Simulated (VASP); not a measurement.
AlZn, 2 atoms in the cell. The cell holds a sheet with vacuum, 2 atoms: a = 3.610 Å, b = 3.610 Å, c = 23.800 Å, α = 90.00°, β = 90.00°, γ = 90.00°. The cell was built by a generator and needn't be a form met in nature.

| Item | Value |
| --- | --- |
| Program | VASP 6.6.1 |
| Task | single point |
| Functional | PBE |
| Potentials or basis | VASP PAW PBE potentials, release 64 (Al, Zn) |
| Cutoff | 520 eV |
| k mesh | 16 × 16 × 1 |
| Occupations | gaussian, width 0.1 eV |
| Spin | no spin polarisation |
| Dipole correction | yes |
| Further INCAR settings | ALGO = Fast; EDIFF = 1e-06; NBANDS = 14 |

Potentials or basis: VASP PAW PBE potentials, release 64 (Al, Zn).

The run is started by

```bash
$ cat potpaw_PBE.64/Al/POTCAR potpaw_PBE.64/Zn/POTCAR > POTCAR
$ mpirun -np 1 vasp_std > vasp.out
```

Hardware: 1 thread of Intel(R) Xeon(R) 6975P-C (Granite Rapids) (shared host).

Q: Estimate the wall time of this run.

A: Wall time 4.4 min on 1 thread of Intel(R) Xeon(R) 6975P-C (Granite Rapids), on a shared host, peak memory 0.47 GiB. Counts: scf iterations 21, k points 45.
